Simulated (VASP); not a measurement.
# H2CO in VASP: further runs, part 2 of 3

VASP 6.6.1. Earlier steps stand in the parts before.

### Step 3. Single point, PBE+D3(BJ)

Input file INCAR:

```
  ALGO = Normal
  EDIFF = 1E-6
  ENCUT = 520
  GGA = PE
  ISIF = 2
  ISMEAR = -1
  IVDW = 12
  LASPH = T
  LCHARG = F
  LREAL = Auto
  LWAVE = F
  NBANDS = 54
  NELM = 100
  PREC = Accurate
  SIGMA = 0.02
```

Input file KPOINTS:

```
k-points
0
Gamma
  1 1 1
```

Input file POSCAR:

```
H2CO
1.0
    7.1530900000      0.0000000000      0.0000000000
    0.0000000000      7.1530900000      0.0000000000
    0.0000000000      0.0000000000      7.1530900000
O C H
6 6 12
Direct
    0.1393104239      0.5877879350      0.6380319554
    0.2759926130      0.9928855921      0.4422983634
    0.5458340382      0.5703409296      1.1728497754
    0.6392761730      0.4548663585      0.6698503724
    0.9177851809      1.0611637768      0.6481115154
    0.5817206270     -0.0169437264      1.0826649742
    0.2940966771      0.6603020513      0.6283997545
    0.1210106402      0.9702100770      0.3737825192
    0.6876328971      0.6348445217      1.1078289243
    0.6339917434      0.3076712302      0.7534226467
    0.9230696105      0.9360430248      0.7693038952
    0.4284442108      0.0569544071      1.0900743595
    0.3463258536      0.7552260631      0.7410224113
    0.3932566206      0.6213119086      0.5232563829
    0.0592890625      1.0792818209      0.2821158408
    0.0400106807      0.8429224293      0.3791787885
    0.6937701049      0.6495514526      0.9589561993
    0.8092027362      0.6767285187      1.1939595336
    0.5869071967      0.1803835825      0.6805310712
    0.6844314835      0.2980530093      0.8962140837
    0.8145710455      0.9412295945      0.8811017337
    1.0200486783      0.8210297927      0.7819697501
    0.3987227897      0.1948109139      1.1513345981
    0.2983046488     -0.0051586098      1.0380269226
```

Potentials or basis: VASP PAW PBE potentials, release 64 (O, C, H).

The run is started by

```sh
$ cat potpaw_PBE.64/O/POTCAR potpaw_PBE.64/C/POTCAR potpaw_PBE.64/H/POTCAR > POTCAR
$ mpirun -np 1 vasp_gam > vasp.out
```

OUTCAR:

```text
EDIFF = 1E-6
   ENCUT = 520
   GGA = PE
   ISIF = 2
   ISMEAR = -1
   IVDW = 12
   LASPH = T
   LREAL = Auto
   NELM = 100
   PREC = Accurate
 IVDW          = 12

 ion  position               nearest neighbor table
   1  0.139  0.588  0.638-   7 1.22
   2  0.276  0.993  0.442-   8 1.22
   3  0.546  0.570  0.173-   9 1.21
   4  0.639  0.455  0.670-  10 1.21
   5  0.918  0.061  0.648-  11 1.25
   6  0.582  0.983  0.083-  12 1.22
   7  0.294  0.660  0.628-  14 1.07  13 1.12   1 1.22
   8  0.121  0.970  0.374-  16 1.08  15 1.11   2 1.22
   9  0.688  0.635  0.108-  17 1.07  18 1.11   3 1.21
  10  0.634  0.308  0.753-  20 1.09  19 1.10   4 1.21
  11  0.923  0.936  0.769-  22 1.08  21 1.12   5 1.25
  12  0.428  0.057  0.090-  24 1.10  23 1.10   6 1.22
  13  0.346  0.755  0.741-   7 1.12
  14  0.393  0.621  0.523-   7 1.07
  15  0.059  0.079  0.282-   8 1.11
  16  0.040  0.843  0.379-   8 1.08
  17  0.694  0.650  0.959-   9 1.07
  18  0.809  0.677  0.194-   9 1.11
  19  0.587  0.180  0.681-  10 1.10
  20  0.684  0.298  0.896-  10 1.09
  21  0.815  0.941  0.881-  11 1.12
  22  0.020  0.821  0.782-  11 1.08
  23  0.399  0.195  0.151-  12 1.10
  24  0.298  0.995  0.038-  12 1.10

  LATTYP: Found a simple cubic cell.
 ALAT       =     7.1530900000

  Lattice vectors:

 A1 = (   7.1530900000,   0.0000000000,   0.0000000000)
 A2 = (   0.0000000000,   7.1530900000,   0.0000000000)
 A3 = (   0.0000000000,   0.0000000000,   7.1530900000)

Analysis of symmetry for initial positions (statically):
=====================================================================
 Subroutine PRICEL returns:
 Original cell was already a primitive cell.

 Routine SETGRP: Setting up the symmetry group for a
 simple cubic supercell.

[... 157 lines left out ...]
     AMIX     =   0.40;   BMIX     =  1.00
     AMIX_MAG =   1.60;   BMIX_MAG =  1.00
  volume/ion in A,a.u.               =      15.25       102.91
  Fermi-wavevector in a.u.,A,eV,Ry     =   0.952121  1.799247 12.334140  0.906534
  Thomas-Fermi vector in A             =   2.080654
   LORBIT       =      0    0 simple, 1 ext, 2 COOP (PROOUT), +10 PAW based schemes
   GGA     = PE    functional components
   LHFCALC =     F    Hartree Fock is set to
   AEXX    =    0.0000 exact exchange contribution
   IVDW    =    12    specifies the selected vdW correction
   LEPSILON=     F    determine dielectric tensor
   LRPA    =     F    only Hartree local field effects (RPA)
 non-spin polarized calculation
  energy-cutoff  :      520.00
  volume of cell :      366.00
 maximum number of plane-waves:      4898
 NGX is ok and might be reduce to    54
   NGX = 27   NGY = 27   NGZ = 27

 number of electron      71.9999989 magnetization

 Free energy of the ion-electron system (eV)
  ---------------------------------------------------
  ext. energy  EPLUGINS =         0.00000000
  ---------------------------------------------------
  free energy    TOTEN  =      -133.05191301 eV

  energy without entropy =     -133.05191301  energy(sigma->0) =     -133.05191301

 E-fermi :  -2.2660     XC(G=0):  -5.9792

 val. band max:       -2.8211345112   @ k =   0.0000   0.0000   0.0000
 cond. band min:      -0.3290581124   @ k =   0.0000   0.0000   0.0000
 fundamental gap:      2.4920763988
 Fermi energy:        -2.2659659951

 k-point     1 :       0.0000    0.0000    0.0000
  band No.  band energies     occupation
      1     -24.1802      2.00000
      2     -23.8936      2.00000
      3     -23.7366      2.00000
      4     -23.6421      2.00000
      5     -23.5888      2.00000
      6     -23.3090      2.00000
[... 40 lines left out ...]
     47       4.3280      0.00000
     48       4.5580      0.00000
 [bands above 48 left out]

------------------------ aborting loop because EDIFF is reached ----------------------------------------

 Edisp (eV)   -0.89726

 E8    (eV) :    -0.2107

  FORCE on cell =-STRESS in cart. coord.  units (eV):
  Direction    XX          YY          ZZ          XY          YZ          ZX
  --------------------------------------------------------------------------------------
  -------------------------------------------------------------------------------------
  Total       3.04709     2.39970     2.34789     0.52610     0.23597    -1.81435
  in kB      13.33873    10.50476    10.27797     2.30302     1.03296    -7.94240
  external pressure =       11.37 kB  Pullay stress =        0.00 kB

 VOLUME and BASIS-vectors are now :
 -----------------------------------------------------------------------------
  energy-cutoff  :      520.00
  volume of cell :      366.00
      direct lattice vectors                 reciprocal lattice vectors
     7.153090000  0.000000000  0.000000000     0.139799723  0.000000000  0.000000000
     0.000000000  7.153090000  0.000000000     0.000000000  0.139799723  0.000000000
     0.000000000  0.000000000  7.153090000     0.000000000  0.000000000  0.139799723

 POSITION                                       TOTAL-FORCE (eV/Angst)
 -----------------------------------------------------------------------------------
      0.99650      4.20450      4.56390        -0.183585      0.179812     -0.126927
      1.97420      7.10220      3.16380         0.101521     -0.449555      0.102525
      3.90440      4.07970      1.23641        -0.819362     -0.606170      0.937650
      4.57280      3.25370      4.79150        -0.040262      0.859163     -0.238273
      6.56500      0.43751      4.63600         0.449245     -1.477611      0.732835
      4.16110      7.03189      0.59131        -0.144130      0.265178     -0.056459
[... 16 lines left out ...]
      2.85210      1.39350      1.08251         0.550268      0.546118      0.196110
      2.13380      7.11619      0.27201        -0.260650     -0.775969     -0.430203
 -----------------------------------------------------------------------------------
    total drift:                               -0.004537      0.014072     -0.014097

  FREE ENERGIE OF THE ION-ELECTRON SYSTEM (eV)
  ---------------------------------------------------
  free  energy   TOTEN  =      -133.9491688913 eV

  energy  without entropy=     -133.9491688913  energy(sigma->0) =     -133.94916889
```

OSZICAR:

```text
N       E                     dE             d eps       ncg     rms          rms(c)
DAV:   1     0.549055705442E+03    0.54906E+03   -0.36411E+04   108   0.118E+03
DAV:   2    -0.729258841078E+02   -0.62198E+03   -0.59594E+03   130   0.277E+02
DAV:   3    -0.141850178012E+03   -0.68924E+02   -0.68072E+02   136   0.993E+01
DAV:   4    -0.143464526055E+03   -0.16143E+01   -0.16076E+01   136   0.167E+01
DAV:   5    -0.143493427020E+03   -0.28901E-01   -0.28890E-01   144   0.216E+00    0.213E+01
DAV:   6    -0.135049360048E+03    0.84441E+01   -0.17992E+01   128   0.187E+01    0.111E+01
DAV:   7    -0.133433460059E+03    0.16159E+01   -0.21024E+00   136   0.688E+00    0.539E+00
DAV:   8    -0.133074361014E+03    0.35910E+00   -0.12042E+00   136   0.399E+00    0.163E+00
DAV:   9    -0.133052525338E+03    0.21836E-01   -0.13148E-01   128   0.155E+00    0.545E-01
DAV:  10    -0.133050081393E+03    0.24439E-02   -0.16353E-02   120   0.659E-01    0.222E-01
DAV:  11    -0.133051674809E+03   -0.15934E-02   -0.69123E-03   120   0.358E-01    0.113E-01
DAV:  12    -0.133051930856E+03   -0.25605E-03   -0.14483E-03   120   0.223E-01    0.547E-02
DAV:  13    -0.133051948904E+03   -0.18048E-04   -0.35592E-04   120   0.909E-02    0.271E-02
DAV:  14    -0.133051923171E+03    0.25733E-04   -0.69554E-05   120   0.419E-02    0.112E-02
DAV:  15    -0.133051916537E+03    0.66343E-05   -0.12162E-05   128   0.175E-02    0.767E-03
DAV:  16    -0.133051913720E+03    0.28169E-05   -0.23844E-06   104   0.741E-03    0.372E-03
DAV:  17    -0.133051913011E+03    0.70874E-06   -0.66570E-07    88   0.452E-03
   1 F= -.13394917E+03 E0= -.13394917E+03  d E =-.101276E-11
```

stdout:

```text
POSCAR found type information on POSCAR O C H
 POSCAR found :  3 types and      24 ions
 scaLAPACK will be used
 LDA part: xc-table for (Slater+PW92), standard interpolation
 POSCAR, INCAR and KPOINTS ok, starting setup
 FFT: planning ... GRIDC
 FFT: planning ... GRID_SOFT
 FFT: planning ... GRID
 WAVECAR not read
 entering main loop
```

It took 30 s on 1 thread of AMD EPYC 7R43 (Zen 3), shared host; peak memory 0.31 GiB.

What came out:

| Property | Result |
| --- | --- |
| Free energy | -133.9492 eV |
| Pressure | 1.1 GPa |
| Largest force | 2.587 eV/Å |
| Band gap on the k mesh | 2.49 eV |
| Dispersion energy per atom | -0.037 eV |

Forces on the atoms (eV/Å):
```
O   -0.184  0.180 -0.127
O    0.102 -0.450  0.103
O   -0.819 -0.606  0.938
O   -0.040  0.859 -0.238
O    0.449 -1.478  0.733
O   -0.144  0.265 -0.056
C   -0.308 -0.176  1.042
C    0.297  1.143 -0.455
C   -0.107  0.020  0.228
C    0.193 -0.235 -0.834
C   -1.497  2.104 -0.141
C    0.007  0.192  0.323
H   -0.064  0.120 -0.114
H    0.715 -0.097 -0.958
H   -0.115  0.182  0.095
H   -0.313 -0.971  0.412
H    0.576  0.229 -1.354
H    0.196  0.077  0.207
H   -0.272 -0.327  0.154
H    0.159 -0.245  0.854
H    0.076 -0.025 -0.042
H    0.803 -0.533 -0.535
H    0.550  0.546  0.196
H   -0.261 -0.776 -0.430
```

Stress tensor (GPa, compression positive):
```
 1.33  0.23 -0.79
 0.23  1.05  0.10
-0.79  0.10  1.03
```

Levels at points of the mesh, in eV from the valence-band top:
```tsv
k point	band 33	band 34	band 35	band 36	band 37	band 38	band 39	band 40
(0.00, 0.00, 0.00)	-0.75	-0.45	-0.37	0.00	2.49	2.58	3.02	3.37
```

Caveat: the k points lie up to 0.88 Å⁻¹ apart.

### Step 4. Relaxation of the atoms, PBE+D3(BJ)

Input file INCAR:

```
SYSTEM = H2CO
PREC     = Accurate       ! precision mode
ENCUT    = 520            ! plane-wave cutoff, eV
EDIFF    = 1E-6           ! SCF threshold, eV
ISMEAR   = -1             ! smearing method
SIGMA    = 0.02           ! smearing width, eV
LREAL    = Auto         
LASPH    = .TRUE.         ! aspherical terms in the spheres
NELM     = 100            ! most SCF steps
ALGO     = Normal         ! electronic algorithm
ISIF     = 2              ! what is computed and relaxed
LWAVE    = .FALSE.        ! write WAVECAR
LCHARG   = .FALSE.        ! write CHGCAR
GGA      = PE             ! functional
IVDW     = 12             ! dispersion correction
IBRION   = 2              ! ionic algorithm
NSW      = 35             ! ionic steps
EDIFFG   = -0.3           ! ionic threshold
```

Input file KPOINTS:

```
Automatic mesh
0
G
  1 1 1
  0 0 0
```

Input file POSCAR:

```
H2CO
1.0
    7.1530900000      0.0000000000      0.0000000000
    0.0000000000      7.1530900000      0.0000000000
    0.0000000000      0.0000000000      7.1530900000
O C H
6 6 12
Direct
    0.1687651000      0.5429623000      0.8091661000
    0.2647104000      1.0425708000      0.4105948000
    0.6832531000      0.6196474000      1.1199569000
    0.6464753000      0.4387544000      0.6628680000
    0.9032542000      0.9851965000      0.6436748000
    0.5000012000      0.1058620000      1.0334238000
    0.2808154000      0.6025984000      0.6952232000
    0.1614871000      0.9476925000      0.3134467000
    0.7688901000      0.6005536000      0.9736816000
    0.6340181000      0.2711891000      0.6922178000
    0.9532081000      0.9293986000      0.7969259000
    0.3793186000      0.1845215000      0.9420834000
    0.3767755000      0.7190288000      0.7275654000
    0.2927717000      0.5436037000      0.5531420000
    0.0148352000      0.9873121000      0.2863560000
    0.2087241000      0.8166949000      0.2469733000
    0.7303281000      0.6770469000      0.8453378000
    0.8899295000      0.5056708000      0.9611469000
    0.5503571000      0.1780046000      0.6020629000
    0.7056814000      0.2029905000      0.8106396000
    0.8523654000      0.8901090000      0.9069145000
    1.1021618000      0.9149488000      0.8345345000
    0.3935243000      0.3311645000      0.8962093000
    0.2488827000      0.1136360000      0.8999868000
```

The run is started by

```sh
$ cat potpaw_PBE.64/O/POTCAR potpaw_PBE.64/C/POTCAR potpaw_PBE.64/H/POTCAR > POTCAR
$ mpirun -np 1 vasp_gam > vasp.out
```

Run time: 8.2 min. Hardware: 1 thread of AMD EPYC 7R43 (Zen 3), shared host; peak memory 0.37 GiB.

It converged, with:

| Quantity | Value |
| --- | --- |
| Free energy | -133.9774 eV |
| Energy gained by relaxing | 18.9 meV/atom |
| Ionic steps | 27 |
| Pressure after relaxing | 0.1 GPa |
| Largest force after relaxing | 0.199 eV/Å |
| Band gap on the k mesh | 2.59 eV |
| Dispersion energy per atom | -0.038 eV |

Forces in eV/Å, atoms in the order of the input:
```
O    0.085  0.026 -0.030
O    0.042 -0.006  0.082
O   -0.039 -0.021 -0.056
O   -0.052 -0.188  0.015
O   -0.030 -0.055 -0.044
O    0.123 -0.143 -0.061
C    0.035 -0.041 -0.084
C   -0.076 -0.066 -0.050
C   -0.071  0.033  0.162
C   -0.024  0.189  0.011
C   -0.049 -0.036  0.038
C    0.040  0.158 -0.032
H    0.010  0.057  0.038
H   -0.038 -0.078 -0.086
H   -0.029  0.103  0.031
H    0.124 -0.051  0.032
H    0.042 -0.003  0.022
H    0.034 -0.030 -0.063
H   -0.051 -0.010 -0.144
H    0.011  0.084  0.043
H   -0.019  0.071 -0.012
H   -0.003 -0.055  0.040
H   -0.016  0.011  0.085
H   -0.050  0.051  0.059
```

Stress tensor (GPa, compression positive):
```
 0.17 -0.20 -0.05
-0.20  0.23 -0.03
-0.05 -0.03  0.01
```

The path:
| step | energy change (eV) | largest force (eV/Å) | pressure (GPa) |
| --- | --- | --- | --- |
| 1 | 0.0000 | 0.6483 | 1.10 |
| 2 | 0.0769 | 2.8630 | 1.53 |
| 3 | -0.0190 | 0.6457 | 1.20 |
| 4 | -0.0495 | 0.4684 | 0.38 |
| 5 | -0.0502 | 0.5198 | 0.24 |
| 6 | -0.0793 | 0.4077 | 0.20 |
| 7 | -0.0922 | 0.7505 | 0.14 |
| 8 | -0.1102 | 0.6923 | 0.17 |
| 9 | -0.1509 | 0.5406 | 0.24 |
| 10 | -0.1744 | 1.2900 | 0.37 |
| 11 | -0.1905 | 1.0190 | 0.46 |
| 12 | -0.2167 | 0.7501 | 0.73 |
| 13 | -0.2181 | 0.8261 | 0.81 |
| 14 | -0.2367 | 0.7008 | 0.76 |
| 15 | -0.2837 | 0.5060 | 0.59 |
| 16 | -0.3388 | 0.6191 | 0.24 |
| 17 | -0.2885 | 1.9922 | -0.58 |
| 18 | -0.3467 | 0.9897 | 0.04 |
| 19 | -0.3752 | 0.6064 | -0.34 |
| 20 | -0.3789 | 0.7378 | -0.52 |
| 21 | -0.4019 | 0.5264 | -0.28 |
| 22 | -0.4084 | 0.9154 | -0.06 |
| 23 | -0.4282 | 0.5701 | 0.10 |
| 24 | -0.4399 | 0.3962 | 0.34 |
| 25 | -0.4449 | 0.4912 | 0.24 |
| 26 | -0.4455 | 0.3387 | 0.26 |
| 27 | -0.4539 | 0.1985 | 0.14 |

Final structure:
```
CELL_PARAMETERS angstrom
7.15309 0.00000 0.00000
0.00000 7.15309 0.00000
0.00000 0.00000 7.15309
ATOMIC_POSITIONS crystal
O 0.17798 0.55424 0.80037
O 0.26747 0.03689 0.42187
O 0.66914 0.60131 0.13731
O 0.64962 0.43367 0.60934
O 0.90135 0.97402 0.63794
O 0.49007 0.07592 0.03381
C 0.28625 0.61024 0.68070
C 0.16639 0.94789 0.31795
C 0.75290 0.58579 0.98986
C 0.64432 0.27057 0.66063
C 0.95919 0.94520 0.79528
C 0.36989 0.17729 0.96997
H 0.38465 0.72772 0.70661
H 0.29379 0.54700 0.53954
H 0.02077 0.99179 0.28652
H 0.21379 0.81697 0.24820
H 0.71090 0.66408 0.86185
H 0.87589 0.49170 0.97489
H 0.55357 0.16452 0.59302
H 0.72723 0.22073 0.78146
H 0.87072 0.96924 0.92151
H 0.10278 0.89242 0.82101
H 0.39150 0.32954 0.94805
H 0.23036 0.12242 0.92645
```

Levels at points of the mesh, in eV from the valence-band top:
```
           k point  band 33  band 34  band 35  band 36  band 37  band 38  band 39  band 40
(0.00, 0.00, 0.00)    -0.61    -0.33    -0.25     0.00     2.59     2.78     2.98     3.17
```

Caveat: the k points lie up to 0.88 Å⁻¹ apart; the relaxation stopped at a loose force limit of 0.3 eV/Å, so its end isn't a converged minimum.

### Step 5. Molecular dynamics, PBE+D3(BJ)

Input file INCAR:

```
  PREC = Accurate
  ENCUT = 520
  EDIFF = 1E-5
  ISMEAR = -1
  SIGMA = 0.02
  LREAL = Auto
  LASPH = True
  NELM = 60
  ALGO = Normal
  ISIF = 2
  LWAVE = False
  LCHARG = True
  GGA = PE
  IVDW = 12
  IBRION = 0
  NSW = 40
  POTIM = 0.5
  TEBEG = 300.0
  TEEND = 300.0
  ISYM = 0
  NELMIN = 4
  RANDOM_SEED = 576779 0 0
  MDALGO = 3
  LANGEVIN_GAMMA = 20 20 20
```

Input file KPOINTS:

```
regular mesh
0
Gamma
  1 1 1
```

Input file POSCAR:

```
H2CO
1.0
    7.1530900000      0.0000000000      0.0000000000
    0.0000000000      7.1530900000      0.0000000000
    0.0000000000      0.0000000000      7.1530900000
O C H
6 6 12
Direct
    0.2101858200      0.5571210700      0.7660857800
    0.2935506700      1.0139735300      0.4618176400
    0.6176988800      0.5713562400      1.1415247100
    0.6590077400      0.4443137500      0.6138584100
    0.8920024400      0.9531049300      0.6416451100
    0.4883537200      0.0785689800      1.0086161500
    0.3102510200      0.6045143700      0.6369642300
    0.2000698000      0.9420319700      0.3402907200
    0.7145606300      0.5876114800      1.0034134800
    0.6431770500      0.2804852800      0.6560574500
    0.9448226100      0.9299932200      0.8005958400
    0.3667362200      0.1920531900      0.9773160100
    0.4143930100      0.7191451000      0.6515379100
    0.3025379400      0.5364765100      0.4971823700
    0.0631394400      1.0017494600      0.2960911300
    0.2460950800      0.8123157700      0.2664347300
    0.6758435000      0.6809959500      0.8852963400
    0.8479879100      0.5086932300      0.9852799800
    0.5502430900      0.1842433800      0.5777262500
    0.7201420200      0.2208172600      0.7763396300
    0.8512919300      0.9583965200      0.9230884600
    1.0875808500      0.8779883900      0.8336072100
    0.3914051800      0.3464778100      0.9766991000
    0.2194569700      0.1487303200      0.9466633500
```

The run is started by

```sh
$ cat potpaw_PBE.64/O/POTCAR potpaw_PBE.64/C/POTCAR potpaw_PBE.64/H/POTCAR > POTCAR
$ mpirun -np 1 vasp_gam > vasp.out
```

It took 8.8 min on 1 thread of AMD EPYC 7R43 (Zen 3), shared host; peak memory 0.4 GiB.

Results (log left out):

```yaml
Dispersion_energy_per_atom: -0.037 eV
```

Caveat: the k points lie up to 0.88 Å⁻¹ apart.

(Continued in part 3 of 3.)
